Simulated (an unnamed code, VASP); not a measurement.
ZrSeS: VASP beside the unnamed code

Contents of INCAR:

```
SYSTEM = ZrSeS
PREC = Accurate
ENCUT = 520
EDIFF = 1E-7
ISMEAR = 0
SIGMA = 0.05
LREAL = .FALSE.
LASPH = .TRUE.
NELM = 100
ALGO = Fast
ISIF = 2
LWAVE = .FALSE.
LCHARG = .TRUE.
LDIPOL = .TRUE.
IDIPOL = 3
DIPOL = 0.5 0.5 0.398
GGA = PE
IVDW = 12
LELF = .TRUE.
LVHAR = .TRUE.
LVACPOTAV = .TRUE.
NBANDS = 33
```

Contents of KPOINTS:

```
Automatic mesh
0
G
  9 9 1
  0 0 0
```

Contents of POSCAR:

```
ZrSeS
1.0
    3.7015346297      0.0000000000      0.0000000000
   -1.8507673148      3.2056230224      0.0000000000
    0.0000000000      0.0000000000     23.5961113488
Zr S Se
2 2 2
Direct
    0.0000000000      0.0000000000      0.2605226801
   -0.3333333333      0.8333333333      0.5431139756
    0.3333333333      0.6666666667      0.3198855762
    0.0000000000      1.5000000000      0.6024768717
    0.6666666667      0.3333333333      0.1907093899
    0.3333333333      1.1666666667      0.4733006854
```

Input for the unnamed code:

```yaml
crystal:
  lattice:
    - [3.7015346297, 0.0, 0.0]
    - [-1.8507673148, 3.2056230224, 0.0]
    - [0.0, 0.0, 23.5961113488]
  atoms:
    - { symbol: Zr, position: [0.0, 0.0, 0.2605226801] }
    - { symbol: S, position: [0.3333333333, 0.6666666667, 0.3198855762] }
    - { symbol: Se, position: [0.6666666667, 0.3333333333, 0.1907093899] }
    - { symbol: Zr, position: [-0.3333333333, 0.8333333333, 0.5431139756] }
    - { symbol: S, position: [0.0, 1.5, 0.6024768717] }
    - { symbol: Se, position: [0.3333333333, 1.1666666667, 0.4733006854] }
basis:
  ecutwfc: 420
kpoints:
  mp_grid: { grid: [9, 9, 1] }
hamiltonian:
  xc: pbe
  dispersion: d3bj
scf:
  occupations: { method: gaussian, width: 0.05 }
output:
  forces: true
  eigenvalues: true
efield:
  axis: 3
  dipole_correction: true
  ramp_width: 0.04
```

Alike in both runs: task single point; functional PBE; dispersion D3(BJ); k mesh 9 × 9 × 1; occupations gaussian, width 0.05 eV; no spin polarisation.

|  | VASP | unnamed code |
| --- | --- | --- |
| version | VASP 6.6.1 | unnamed code |
| potentials or method | VASP PAW PBE potentials, release 64 (Zr_sv, S, Se) | scalar-relativistic, plane waves, PAW |
| plane-wave cutoff (eV) | 520 | 420 |
| valence electrons in the cell | 48 | 68 |

|  | VASP | unnamed code | unnamed code less VASP |
| --- | --- | --- | --- |
| gap on the k mesh at the Fermi level (eV) | 0.56 | 0.56 | +0.007 |
| least direct gap on the mesh (eV) | 1.19 | 1.19 | +0.006 |
| rms of the force components (eV/Å) | 0.032 | 0.028 | -0.0039 |

The functional is the same, so the differences come from potentials, cutoffs and numerics. The two sets of potentials don't hold the same shells in valence.

Cost of the runs:

- unnamed code: 26 s of wall time on 1 thread of an Intel Xeon Platinum 8259CL (Skylake/Cascade Lake), started by `dft run input.yaml --threads 1 --pin off --max-ram 3072MiB --backend cpu --events-out ev --progress --plain --runs-dir out`.

Each time is that of a single run on a shared host, so it is rough. A run may also have computed things that aren't shown. The unnamed code was a development build.
